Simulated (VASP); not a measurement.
Computed with LDA (Ceperley-Alder, Perdew-Zunger), VASP's LDA PAW potentials (set 64) (plane waves; VASP).

VASP input:

**INCAR**
```
ALGO=Normal
EDIFF=1E-8
EDIFFG=-0.001
ENCUT=400
IBRION=1
ISIF=2
ISMEAR=0
LASPH=T
LCHARG=F
LMAXMIX=6
LREAL=F
LWAVE=F
NELM=100
NSW=30
PREC=Accurate
SIGMA=0.05
SYSTEM=HgI
```

**POSCAR**
```
HgI
1
   -2.3464885255     2.3464885255     5.8131083507
    2.3464885255    -2.3464885255     5.8131083507
    2.3464885255     2.3464885255    -5.8131083507
Hg I
2 2
Direct
  0.8874301293   0.8874301293   0.0000000000
  0.1125698707   0.1125698707   0.0000000000
  0.6496148700   0.6496148700   0.0000000000
  0.3503851300   0.3503851300   1.0000000000
```

**KPOINTS**
```
Regular mesh
0
gamma
  6 6 6
0 0 0
```

POTCAR, in this order: Hg I (LDA.64 set). Program: vasp_std.

What VASP printed:

### OSZICAR
```
       N       E                     dE             d eps       ncg     rms          rms(c)
DAV:   1     0.222065272107E+03    0.22207E+03   -0.14961E+04  1380   0.118E+03
DAV:   2     0.467971169392E+01   -0.21739E+03   -0.21232E+03  1604   0.293E+02
DAV:   3    -0.707879614090E+01   -0.11759E+02   -0.11731E+02  1625   0.674E+01
DAV:   4    -0.723755950234E+01   -0.15876E+00   -0.15873E+00  1829   0.736E+00
DAV:   5    -0.723880977312E+01   -0.12503E-02   -0.12502E-02  1716   0.679E-01    0.935E+00
DAV:   6    -0.687156055241E+01    0.36725E+00   -0.90294E-01  1718   0.105E+01    0.701E+00
DAV:   7    -0.684540038577E+01    0.26160E-01   -0.33339E-01  1555   0.343E+00    0.254E+00
DAV:   8    -0.684048011510E+01    0.49203E-02   -0.53246E-02  1492   0.233E+00    0.583E-01
DAV:   9    -0.684016934440E+01    0.31077E-03   -0.60433E-03  1618   0.861E-01    0.171E-01
DAV:  10    -0.684000643852E+01    0.16291E-03   -0.75629E-04  1629   0.299E-01    0.262E-02
DAV:  11    -0.684001089823E+01   -0.44597E-05   -0.12938E-04  1625   0.879E-02    0.332E-02
DAV:  12    -0.684000682152E+01    0.40767E-05   -0.15472E-05  1614   0.364E-02    0.174E-02
DAV:  13    -0.684000721693E+01   -0.39541E-06   -0.62666E-06  1541   0.130E-02    0.155E-02
DAV:  14    -0.684000699172E+01    0.22521E-06   -0.77176E-07  1618   0.707E-03    0.621E-03
DAV:  15    -0.684000697315E+01    0.18567E-07   -0.16076E-07  1562   0.215E-03    0.486E-04
DAV:  16    -0.684000697271E+01    0.44429E-09   -0.77323E-09   935   0.525E-04
   1 F= -.68400070E+01 E0= -.68400070E+01  d E =-.684001E+01
       N       E                     dE             d eps       ncg     rms          rms(c)
DAV:   1    -0.684003207988E+01   -0.25107E-04   -0.12735E-02  1408   0.641E-01    0.313E-02
DAV:   2    -0.684004126462E+01   -0.91847E-05   -0.10160E-04  1646   0.596E-02    0.585E-03
DAV:   3    -0.684004101062E+01    0.25401E-06   -0.10393E-06  1555   0.667E-03    0.348E-03
DAV:   4    -0.684004092660E+01    0.84021E-07   -0.27739E-07  1569   0.274E-03    0.960E-04
DAV:   5    -0.684004092731E+01   -0.71122E-09   -0.25178E-08  1462   0.884E-04
   2 F= -.68400409E+01 E0= -.68400409E+01  d E =-.339546E-04
       N       E                     dE             d eps       ncg     rms          rms(c)
DAV:   1    -0.684004732324E+01   -0.63966E-05   -0.11706E-03  1408   0.196E-01    0.812E-03
DAV:   2    -0.684004844916E+01   -0.11259E-05   -0.12843E-05  1632   0.196E-02    0.370E-03
DAV:   3    -0.684004842317E+01    0.25983E-07   -0.15308E-07  1541   0.242E-03    0.262E-03
DAV:   4    -0.684004841274E+01    0.10430E-07   -0.36901E-08  1562   0.918E-04    0.883E-04
DAV:   5    -0.684004841279E+01   -0.46839E-10   -0.47196E-09   823   0.360E-04
   3 F= -.68400484E+01 E0= -.68400484E+01  d E =-.748548E-05
       N       E                     dE             d eps       ncg     rms          rms(c)
DAV:   1    -0.684004824528E+01    0.16746E-06   -0.42910E-03  1394   0.362E-01    0.243E-02
DAV:   2    -0.684005744596E+01   -0.92007E-05   -0.10157E-04  1618   0.489E-02    0.892E-03
DAV:   3    -0.684005726496E+01    0.18100E-06   -0.10765E-06  1527   0.613E-03    0.637E-03
DAV:   4    -0.684005719300E+01    0.71961E-07   -0.30761E-07  1590   0.242E-03    0.210E-03
DAV:   5    -0.684005719453E+01   -0.15320E-08   -0.42811E-08  1506   0.924E-04
   4 F= -.68400572E+01 E0= -.68400572E+01  d E =-.878174E-05
```

### OUTCAR
```
------------------------ aborting loop because EDIFF is reached ----------------------------------------
  FORCE on cell =-STRESS in cart. coord.  units (eV):
  Direction    XX          YY          ZZ          XY          YZ          ZX
  --------------------------------------------------------------------------------------
  Total       -0.0188969     -0.0188969     -0.0406278      0.0000000      0.0000000      0.0000000
  in kB       -0.2364805     -0.2364805     -0.5084272      0.0000000      0.0000000      0.0000000
  external PRESSURE =      -0.3271294 kB  Pullay stress =       0.0000000 kB
  volume of cell :      128.03
      direct lattice vectors                 reciprocal lattice vectors
    -2.346488525  2.346488525  5.813108351     0.000000000  0.213084358  0.086012503
     2.346488525 -2.346488525  5.813108351     0.213084358  0.000000000  0.086012503
     2.346488525  2.346488525 -5.813108351     0.213084358  0.213084358  0.000000000
  FREE ENERGIE OF THE ION-ELECTRON SYSTEM (eV)
  ---------------------------------------------------
  free  energy   TOTEN  =        -6.8400571945 eV

  energy  without entropy=       -6.8400571945  energy(sigma->0) =       -6.84005719

 reached required accuracy - stopping structural energy minimisation
```
(Selected blocks of OUTCAR.)

### CONTCAR
```
HgI
   1.00000000000000
    -2.3464885254999999    2.3464885254999999    5.8131083507000003
     2.3464885254999999   -2.3464885254999999    5.8131083507000003
     2.3464885254999999    2.3464885254999999   -5.8131083507000003
  Hg              I
     2     2
Direct
     0.8874483923439653    0.8874483923439653    0.0000000000000000
     0.1125516076560348    0.1125516076560348    0.0000000000000000
     0.6494013775189360    0.6494013775189360   -0.0000000000000000
     0.3505986224810637    0.3505986224810637   -0.0000000000000000
```

The structure comes from a computed database's HgI entry (I4/mmm); how it stands against other phases isn't given here. This run relaxes the ions in a fixed cell. Symmetry was kept, so distortions that lower it aren't found. The start is the result of an earlier pass.
